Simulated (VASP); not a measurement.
These are PBE GGA, VASP's PBE PAW potentials (set 64) (plane waves; VASP) values and carry that method's errors.

VASP input:

INCAR:
```
! general
SYSTEM=Mg2Si
PREC  =Normal
ENCUT =500
LREAL =.False.
LASPH =.True.

! electronic loop
EDIFF =1E-8
NELM  =100
ALGO  =Normal

! smearing
ISMEAR=0
SIGMA =0.01

! functional
GGA   =PE

! output
LWAVE =.True.
LCHARG=.False.
```

**POSCAR**
```
Mg2Si
4.4828020
  0.0000000000   0.7071068497   0.7071068497
  0.7071068497   0.0000000000   0.7071068497
  0.7071068497   0.7071068497   0.0000000000
Mg Si
2 1
Direct
  0.2500000000   0.2500000000   0.2500000000
  0.7500000000   0.7500000000   0.7500000000
  0.0000000000   0.0000000000   0.0000000000
```

KPOINTS:
```
Regular mesh
0
Gamma
  4 4 4
```

POTCAR, in this order: Mg_sv_GW Si_GW (PBE.64 set). Program: vasp_std.

Output

OSZICAR:
```
       N       E                     dE             d eps       ncg     rms          rms(c)
DAV:   1     0.323852063375E+03    0.32385E+03   -0.16381E+04   296   0.229E+03
DAV:   2     0.143847805360E+02   -0.30947E+03   -0.30584E+03   256   0.661E+02
DAV:   3    -0.324511828202E+02   -0.46836E+02   -0.46552E+02   384   0.241E+02
DAV:   4    -0.372766392466E+02   -0.48255E+01   -0.48253E+01   320   0.122E+02
DAV:   5    -0.373007490889E+02   -0.24110E-01   -0.24109E-01   376   0.576E+00    0.403E+01
DAV:   6    -0.371071274345E+02    0.19362E+00   -0.18723E-01   360   0.328E+00    0.250E+01
DAV:   7    -0.370348635857E+02    0.72264E-01   -0.18014E-01   328   0.335E+00    0.456E-01
DAV:   8    -0.370326658237E+02    0.21978E-02   -0.18946E-02   360   0.828E-01    0.124E-01
DAV:   9    -0.370334742016E+02   -0.80838E-03   -0.13092E-03   304   0.312E-01    0.901E-02
DAV:  10    -0.370336826783E+02   -0.20848E-03   -0.37998E-04   408   0.918E-02    0.627E-02
DAV:  11    -0.370336903175E+02   -0.76392E-05   -0.14404E-05   304   0.611E-02    0.206E-02
DAV:  12    -0.370336915707E+02   -0.12532E-05   -0.24800E-06   328   0.178E-02    0.546E-03
DAV:  13    -0.370336915808E+02   -0.10164E-07   -0.28770E-07   352   0.105E-02    0.270E-03
DAV:  14    -0.370336915887E+02   -0.78508E-08   -0.37489E-08   224   0.127E-03
   1 F= -.37033692E+02 E0= -.37033692E+02  d E =-.764650E-23
```

File OUTCAR:
```
------------------------ aborting loop because EDIFF is reached ----------------------------------------
  FORCE on cell =-STRESS in cart. coord.  units (eV):
  Direction    XX          YY          ZZ          XY          YZ          ZX
  --------------------------------------------------------------------------------------
  Total       -0.0275610     -0.0275610     -0.0275610     -0.0000000      0.0000000     -0.0000000
  in kB       -0.6932210     -0.6932210     -0.6932210     -0.0000000      0.0000000     -0.0000000
  external PRESSURE =      -0.6932210 kB  Pullay stress =       0.0000000 kB
  volume of cell :       63.70
      direct lattice vectors                 reciprocal lattice vectors
     0.000000000  3.169820000  3.169820000    -0.157737663  0.157737663  0.157737663
     3.169820000  0.000000000  3.169820000     0.157737663 -0.157737663  0.157737663
     3.169820000  3.169820000  0.000000000     0.157737663  0.157737663 -0.157737663
  FREE ENERGIE OF THE ION-ELECTRON SYSTEM (eV)
  ---------------------------------------------------
  free  energy   TOTEN  =       -37.0336915887 eV

  energy  without entropy=      -37.0336915887  energy(sigma->0) =      -37.03369159
```
(Selected blocks of OUTCAR.)

The structure comes from a computed database's Mg2Si entry (Fm-3m); how it stands against other phases isn't given here. The cell was not relaxed at this level. The k-mesh is coarse (spacing up to 0.43 per Å, 2π included), so the numbers may not be converged in it.
